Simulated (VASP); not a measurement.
Data:

```yaml
crystal:
  lattice:
    - [0.00000, 2.71963, 2.71963]
    - [2.71963, 0.00000, 2.71963]
    - [2.71963, 2.71963, 0.00000]
  atoms:
    - { symbol: Ag, position: [0.00000, 0.00000, 0.00000] }
    - { symbol: Cl, position: [0.50000, 0.50000, 0.50000] }
```

The numbers are results of PBEsol GGA, VASP's PBE PAW potentials (set 64) (plane waves; VASP), not measurements. Numerical set-up: 480 eV cut-off, 8×8×8 Γ-centred mesh, Gaussian smearing of 0.050 eV, potentials Ag Cl.

Each row applies one change to this cell, which was relaxed at other settings and keeps the small stress of the first row; at a fixed cut-off the stress holds a Pulay part, so it need not integrate to ΔE exactly. Stress is in GPa, positive when the cell is compressed; gaps are those on the k-mesh, and 0.00 means metallic.

```
change                             ΔE (meV/atom)    σxx    σyy    σzz  largest shear component, with its sign (GPa)  gap (eV)
---------------------------------  -------------  -----  -----  -----  --------------------------------------------  --------
none                                         0.0   0.18   0.18   0.18                                          0.00      0.72
uniaxial strain of +2.0 % along y            1.2  -0.70  -1.20  -0.70                                          0.00      0.66
isotropic strain of -0.5 %                   1.3   1.09   1.09   1.09                                          0.00      0.72
isotropic strain of +1.0 %                     ?      ?      ?      ?                                             ?         ?
isotropic strain of -3.0 %                  36.2   6.90   6.90   6.90                                          0.00      0.75
isotropic strain of +3.0 %                  23.2  -3.87  -3.87  -3.87                                          0.00      0.74
isotropic strain of +4.0 %                     ?      ?      ?      ?                                             ?         ?
```

Task: Complete the blanks.

Result: 
- isotropic strain of +1.0 %, ΔE (meV/atom): 2.2
- isotropic strain of +1.0 %, σxx: -1.42
- isotropic strain of +1.0 %, σyy: -1.42
- isotropic strain of +1.0 %, σzz: -1.42
- isotropic strain of +1.0 %, largest shear component, with its sign (GPa): 0.00
- isotropic strain of +1.0 %, gap (eV): 0.72
- isotropic strain of +4.0 %, ΔE (meV/atom): 40.5
- isotropic strain of +4.0 %, σxx: -4.81
- isotropic strain of +4.0 %, σyy: -4.81
- isotropic strain of +4.0 %, σzz: -4.81
- isotropic strain of +4.0 %, largest shear component, with its sign (GPa): 0.00
- isotropic strain of +4.0 %, gap (eV): 0.75

Failed runs are left out, and for metals the shear rows, which the mesh's noise covers.

The compound is AgCl in the rock salt structure.
